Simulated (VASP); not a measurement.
All values below come from PBE GGA, VASP's PBE PAW potentials (set 64) (plane waves; VASP).

Input for VASP

File KPOINTS:
```
Automatic mesh
0
Gamma
6 4 1
0 0 0
```

### POSCAR
```
Rb(211) slab
1.0
  4.9124311498   0.0000000000   0.0000000000
  0.0000000000   8.0219660816   0.0000000000
  0.0000000000   0.0000000000  24.3224005436
Rb
4
Cartesian
  2.4562155749   6.0164745612   8.6875966382
  4.0936909874   2.0054915204  11.0033323939
  0.8187401624   6.0164745612  13.3190681497
  2.4562155749   2.0054915204  15.6348039054
```

**INCAR**
```
SYSTEM = Rb(211) slab
PREC = Normal
ENCUT = 400
EDIFF = 1E-5
NELM = 100
ALGO = Normal
LREAL = .FALSE.
LASPH = .TRUE.
ISMEAR = 1
SIGMA = 0.1
GGA = PE
LMAXMIX = 4
LWAVE = .TRUE.
LCHARG = .FALSE.
NELMIN = 4
LDIPOL = .TRUE.
IDIPOL = 3
DIPOL = 0.5 0.5 0.5
IBRION = 2
ISIF = 2
NSW = 50
EDIFFG = -0.03
```

POTCAR, in this order: Rb_sv (PBE.64 set). Program: vasp_std.

Task: What does the run give for the energy per atom (σ→0), band gap (on the k-mesh)?

Result: 
energy per atom (σ→0): -0.820 eV/atom
band gap (on the k-mesh): none (metal, semimetal or under 0.01 eV)

**OSZICAR**
```
...
DAV:   2    -0.327861346819E+01   -0.65387E-01   -0.71643E-01   540   0.462E+00    0.321E-01
DAV:   3    -0.328264506241E+01   -0.40316E-02   -0.53407E-02   834   0.883E-01    0.219E-01
DAV:   4    -0.328236152548E+01    0.28354E-03   -0.53211E-04   636   0.136E-01    0.170E-01
DAV:   5    -0.328210121974E+01    0.26031E-03   -0.31115E-04   730   0.111E-01    0.104E-01
DAV:   6    -0.328204111541E+01    0.60104E-04   -0.12966E-04   618   0.619E-02    0.601E-02
DAV:   7    -0.328201688372E+01    0.24232E-04   -0.10704E-04   576   0.624E-02    0.127E-02
DAV:   8    -0.328202441539E+01   -0.75317E-05   -0.61318E-05   578   0.223E-02
  11 F= -.32820244E+01 E0= -.32800810E+01  d E =-.370291E-02
```

The cell is a thin slab with vacuum, built from Rb (bcc): (211) face.
